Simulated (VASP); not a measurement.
Output of a VASP run:

OSZICAR:
```
       N       E                     dE             d eps       ncg     rms          rms(c)
DAV:   1     0.223966032832E+03    0.22397E+03   -0.17890E+04  1080   0.229E+03
DAV:   2    -0.956514554671E+02   -0.31962E+03   -0.31154E+03  1044   0.413E+02
DAV:   3    -0.126581167935E+03   -0.30930E+02   -0.29299E+02  1316   0.166E+02
DAV:   4    -0.127605583033E+03   -0.10244E+01   -0.10177E+01  1376   0.330E+01
DAV:   5    -0.127618168252E+03   -0.12585E-01   -0.12579E-01  1462   0.308E+00    0.157E+01
DAV:   6    -0.116819907046E+03    0.10798E+02   -0.46797E+01  1174   0.146E+02    0.924E+00
DAV:   7    -0.114812631075E+03    0.20073E+01   -0.10753E+01  1230   0.104E+02    0.478E+00
DAV:   8    -0.114808104513E+03    0.45266E-02   -0.61168E-01  1388   0.944E+00    0.334E+00
DAV:   9    -0.114792856107E+03    0.15248E-01   -0.53524E-01  1602   0.123E+01    0.177E+00
DAV:  10    -0.114772840946E+03    0.20015E-01   -0.26066E-01  1624   0.120E+01    0.467E-01
DAV:  11    -0.114777678814E+03   -0.48379E-02   -0.25684E-02  1386   0.168E+00    0.353E-01
DAV:  12    -0.114775405352E+03    0.22735E-02   -0.14464E-02  1440   0.269E+00    0.251E-01
DAV:  13    -0.114775795491E+03   -0.39014E-03   -0.11205E-03  1532   0.517E-01    0.146E-01
DAV:  14    -0.114776087150E+03   -0.29166E-03   -0.52266E-04  1616   0.496E-01    0.297E-02
DAV:  15    -0.114776225081E+03   -0.13793E-03   -0.87619E-05  1226   0.106E-01    0.292E-02
DAV:  16    -0.114776233561E+03   -0.84800E-05   -0.30631E-05  1554   0.112E-01    0.897E-03
DAV:  17    -0.114776209163E+03    0.24398E-04   -0.42072E-06   996   0.219E-02    0.386E-03
DAV:  18    -0.114776169553E+03    0.39610E-04   -0.97905E-07   576   0.106E-02    0.142E-03
DAV:  19    -0.114776168119E+03    0.14338E-05   -0.19604E-07   548   0.769E-03    0.867E-04
DAV:  20    -0.114776165486E+03    0.26333E-05   -0.84787E-08   544   0.453E-03    0.845E-04
DAV:  21    -0.114776166317E+03   -0.83064E-06   -0.27425E-08   540   0.265E-03
   1 F= -.11477617E+03 E0= -.11477540E+03  d E =-.231234E-02
```

OUTCAR:
```
------------------------ aborting loop because EDIFF is reached ----------------------------------------
  FORCE on cell =-STRESS in cart. coord.  units (eV):
  Direction    XX          YY          ZZ          XY          YZ          ZX
  --------------------------------------------------------------------------------------
  Total       -4.9068967     -4.9068967     -4.9068967     -0.0000000      0.0000000     -0.0000000
  in kB     -140.4828086   -140.4828086   -140.4828086     -0.0000000      0.0000000     -0.0000000
  external PRESSURE =    -140.4828086 kB  Pullay stress =       0.0000000 kB
  volume of cell :       55.96
      direct lattice vectors                 reciprocal lattice vectors
     3.825000000  0.000000000  0.000000000     0.261437908  0.000000000  0.000000000
     0.000000000  3.825000000  0.000000000     0.000000000  0.261437908  0.000000000
     0.000000000  0.000000000  3.825000000     0.000000000  0.000000000  0.261437908
 POSITION                                       TOTAL-FORCE (eV/Angst)
 -----------------------------------------------------------------------------------
      0.00000      1.91250      1.91250         0.000000      0.000000      0.000000
      1.91250      0.00000      1.91250         0.000000      0.000000      0.000000
      1.91250      1.91250      0.00000         0.000000      0.000000      0.000000
      0.00000      0.00000      0.00000         0.000000      0.000000      0.000000
 -----------------------------------------------------------------------------------
    total drift:                                0.000000      0.000000      0.000000
  FREE ENERGIE OF THE ION-ELECTRON SYSTEM (eV)
  ---------------------------------------------------
  free  energy   TOTEN  =      -114.7761663168 eV

  energy  without entropy=     -114.7738539800  energy(sigma->0) =     -114.77539554
```
(Selected blocks of OUTCAR.)

File POSCAR:
```
Cu3Au
1
    3.8250000000     0.0000000000     0.0000000000
    0.0000000000     3.8250000000     0.0000000000
    0.0000000000     0.0000000000     3.8250000000
Cu Au
3 1
Direct
  0.0000000000   0.5000000000   0.5000000000
  0.5000000000   0.0000000000   0.5000000000
  0.5000000000   0.5000000000   0.0000000000
  0.0000000000   0.0000000000   0.0000000000
```

Problem. Write an INCAR and KPOINTS that could have produced this output.

Solution. Several could match; the one computed here: the input of the run itself, SCAN meta-GGA, plane waves, VASP's PBE PAW potentials (set 64).

**INCAR**
```
! general
SYSTEM =Cu3Au
PREC   =Accurate
ENCUT  =400
LREAL  =.False.
LASPH  =.True.

! electronic loop
EDIFF  =1E-6
NELM   =100
ALGO   =Normal
LMAXMIX=6
LMIXTAU=.True.

! smearing
ISMEAR =1
SIGMA  =0.1

! functional
METAGGA=SCAN

! ions
ISIF   =2

! output
LWAVE  =.False.
LCHARG =.False.
```

**KPOINTS**
```
Automatic mesh
0
Gamma
7 7 7
0 0 0
```

POTCAR, in this order: Cu Au (PBE.64 set). Program: vasp_std.

The compound is Cu3Au in the L1_2 structure. The cell was not relaxed at this level. The run is one of a series of settings (GGA removed, LMIXTAU = .TRUE., METAGGA = SCAN against the base run), some of them coarse on purpose.
